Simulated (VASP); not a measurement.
**From VASP inputs to the unnamed code: In$_{2}$AsN (distorted ordered alloy on wurtzite lattice)**

INCAR

```
LWAVE = .FALSE.
NSW = 0
LASPH = .TRUE.
ENCUT = 520
PREC = Accurate
ISMEAR = -1
LREAL = .FALSE.
NELM = 120
NBANDS = 26
EDIFF = 1E-7
SIGMA = 0.02
LCHARG = .FALSE.
ISIF = 2
GGA = PE
IBRION = -1
```

KPOINTS

```
KPOINTS created by Atomic Simulation Environment
0
Gamma
6 6 4
0 0 0
```

POSCAR

```
N  As In
 1.0000000000000000
     3.8355999999999999   -0.0462000000000000   -0.0374000000000000
    -1.9578000000000000    3.3519999999999999   -0.0113000000000000
    -0.0632000000000000   -0.0586000000000000    6.5708000000000002
 N   As  In
   1   1   2
Cartesian
  1.9112604399999999  1.0956368000000001  0.0105677400000000
 -0.0999649400000001  2.1834591799999998  3.2435338100000002
  1.8827749799999998  1.0163800599999999  4.4375399299999998
 -0.0238991199999999  2.1746844600000004  0.5394562800000000
```

VASP ran with the recommended PBE PAW datasets (36 valence electrons in the cell).

**Question.** Translate these files to an unnamed-code input.

**Answer.** 

```yaml
crystal:
  lattice:
    - [3.8356, -0.0462, -0.0374]
    - [-1.9578, 3.352, -0.0113]
    - [-0.0632, -0.0586, 6.5708]
  atoms:
    - { symbol: "N", position: [0.67, 0.3362, 0.006] }
    - { symbol: As, position: [0.3213, 0.6645, 0.4966] }
    - { symbol: In, position: [0.6676, 0.3243, 0.6797] }
    - { symbol: In, position: [0.3294, 0.6548, 0.0851] }
kpoints:
  mp_grid: { grid: [6, 6, 4] }
hamiltonian:
  xc: pbe
scf:
  occupations: { method: fermi_dirac, width: 0.02 }
  n_extra_bands: 5
output:
  forces: true
  stress: true
  eigenvalues: true
```

Other inputs would serve too.

```csv
,VASP,unnamed code
gap between bands v and c on the k mesh,-0.45 eV (bands overlap: a metal),-0.45 eV (bands overlap: a metal)
least direct gap on the k mesh,0.12 eV,0.12 eV
pressure,5.4 GPa,5.3 GPa
largest force,0.92 eV/Å,0.92 eV/Å
```

Datasets and cutoffs are each program's own. VASP's cell holds 36 valence electrons and the unnamed code's 46. The unnamed code's stress includes a Pulay correction; VASP's doesn't.

The PBE single point behind this (4 atoms in its input) took 3.1 min on one MPI rank of Intel Xeon Platinum 8488C. The command was `mpirun -np 1 vasp_std`. The host was shared, so the time is rough.
